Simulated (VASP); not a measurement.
VASP input:

### KPOINTS
```
Automatic mesh
0
Gamma
6 6 6
0 0 0
```

INCAR:
```
SYSTEM = InP
PREC = Accurate
ENCUT = 400
EDIFF = 1E-6
NELM = 100
ALGO = Normal
LREAL = .FALSE.
LASPH = .TRUE.
ISMEAR = 0
SIGMA = 0.05
GGA = PE
LMAXMIX = 4
LWAVE = .FALSE.
LCHARG = .FALSE.
ISIF = 2
IBRION = 2
NSW = 0
EDIFFG = -0.01
```

File POSCAR:
```
InP
1
    0.0000000000     2.9937000000     2.9937000000
    2.9937000000     0.0000000000     2.9937000000
    2.9937000000     2.9937000000     0.0000000000
In P
1 1
Direct
 -0.0116912182   0.0116912182   0.0283929585
  0.2500000000   0.2500000000   0.2500000000
```

POTCAR, in this order: In_d P (PBE.64 set). Program: vasp_std.

The run wrote:

standard output:
```
 POSCAR found type information on POSCAR InP
 POSCAR found :  2 types and       2 ions
 Reading from existing POTCAR
 Reading from existing POTCAR
 LDA part: xc-table for (Slater+PW92), standard interpolation
 POSCAR, INCAR and KPOINTS ok, starting setup
 WAVECAR not read
 entering main loop
       N       E                     dE             d eps       ncg     rms          rms(c)
DAV:   1     0.101785502316E+03    0.10179E+03   -0.73941E+03  2922   0.129E+03
DAV:   2    -0.117799883727E+01   -0.10296E+03   -0.99739E+02  3062   0.295E+02
DAV:   3    -0.854419304734E+01   -0.73662E+01   -0.73145E+01  3795   0.858E+01
DAV:   4    -0.873686295929E+01   -0.19267E+00   -0.19255E+00  3422   0.157E+01
DAV:   5    -0.874579172849E+01   -0.89288E-02   -0.89284E-02  4344   0.290E+00    0.522E+00
DAV:   6    -0.835626986209E+01    0.38952E+00   -0.77746E-01  4284   0.151E+01    0.320E+00
DAV:   7    -0.833349913493E+01    0.22771E-01   -0.18758E-01  3873   0.358E+00    0.119E+00
DAV:   8    -0.833400964537E+01   -0.51051E-03   -0.15583E-02  3661   0.177E+00    0.335E-01
DAV:   9    -0.833481598412E+01   -0.80634E-03   -0.23895E-03  3670   0.694E-01    0.190E-01
DAV:  10    -0.833485946197E+01   -0.43478E-04   -0.20808E-04  3649   0.128E-01    0.129E-01
DAV:  11    -0.833492040666E+01   -0.60945E-04   -0.50422E-05  3317   0.531E-02    0.426E-02
DAV:  12    -0.833493502849E+01   -0.14622E-04   -0.41718E-05  3409   0.108E-01    0.188E-02
DAV:  13    -0.833493531729E+01   -0.28879E-06   -0.21234E-06  3159   0.144E-02
   1 F= -.83349353E+01 E0= -.83349272E+01  d E =-.162625E-04
```

### OUTCAR
```
------------------------ aborting loop because EDIFF is reached ----------------------------------------
  FORCE on cell =-STRESS in cart. coord.  units (eV):
  Direction    XX          YY          ZZ          XY          YZ          ZX
  --------------------------------------------------------------------------------------
  Total       -0.2587213     -0.1541558     -0.1307002      0.1127985      0.7474920      0.3173168
  in kB       -7.7248133     -4.6027309     -3.9024014      3.3678977     22.3183612      9.4743364
  external PRESSURE =      -5.4099819 kB  Pullay stress =       0.0000000 kB
  volume of cell :       53.66
      direct lattice vectors                 reciprocal lattice vectors
     0.000000000  2.993700000  2.993700000    -0.167017403  0.167017403  0.167017403
     2.993700000  0.000000000  2.993700000     0.167017403 -0.167017403  0.167017403
     2.993700000  2.993700000  0.000000000     0.167017403  0.167017403 -0.167017403
  FREE ENERGIE OF THE ION-ELECTRON SYSTEM (eV)
  ---------------------------------------------------
  free  energy   TOTEN  =        -8.3349353173 eV

  energy  without entropy=       -8.3349190548  energy(sigma->0) =       -8.33492719
```
(Selected blocks of OUTCAR.)

Task: Read input and log: which fault does this run have?
A) the lattice was typed in bohr, and VASP reads ångström
B) EDIFF is too loose for the force threshold
C) NSW = 0, so the ions never move
D) IBRION is misspelt, so VASP ignores the line and takes its default

Result: C, NSW = 0, so the ions never move. The run ends without an error. Against the sound run, the energy per atom (σ→0) increases by 0.029 eV/atom; the pressure goes up by 0.34 GPa; the band gap falls by 0.19 eV.

To mend it, set NSW = 40.

The mended run (PBE GGA, plane waves, VASP's PBE PAW potentials (set 64)) converges, and its OSZICAR ends with
```
   7 F= -.83935319E+01 E0= -.83935319E+01  d E =-.143915E-04
```

The compound is InP in the zinc blende structure. The cell was not relaxed at this level, atoms are displaced from their ideal sites.
